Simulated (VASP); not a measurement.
A convergence study with VASP on Rh (fcc): one setting is varied, all else stays as given below, so the limit is that of these other settings. Each run relaxes cell and ions from the cell shown. The basis is that of the starting cell, so low cut-offs carry a Pulay error.

```yaml
crystal:
  lattice:
    - [0.00000, 1.90000, 1.90000]
    - [1.90000, 0.00000, 1.90000]
    - [1.90000, 1.90000, 0.00000]
  atoms:
    - { symbol: Rh, position: [0.00000, 0.00000, 0.00000] }
```

Computed with LDA (Ceperley-Alder, Perdew-Zunger), VASP's LDA PAW potentials (set 64) (plane waves; VASP). The tightest run used: 700 eV cut-off, 14×14×14 Γ-centred mesh, first-order Methfessel-Paxton smearing of 0.10 eV, potentials Rh_pv.

```csv
setting,relaxed volume (Å³/atom),E (eV/atom),plane waves
ENCUT = 250,13.060,-8.6999,137
ENCUT = 300,13.226,-8.6948,170
ENCUT = 350,13.169,-8.6895,212
```

**Question.** These are the cheaper rows. Estimate the results at ENCUT = 700, and how far the last row shown lies from them.

**Answer.** 
| quantity | tightest run | last row shown is off by |
|---|---|---|
| relaxed volume (Å³/atom) | 13.264 | -0.095 |
| E (eV/atom) | -8.6830 | -0.0066 |

The compound is Rh in the fcc structure.
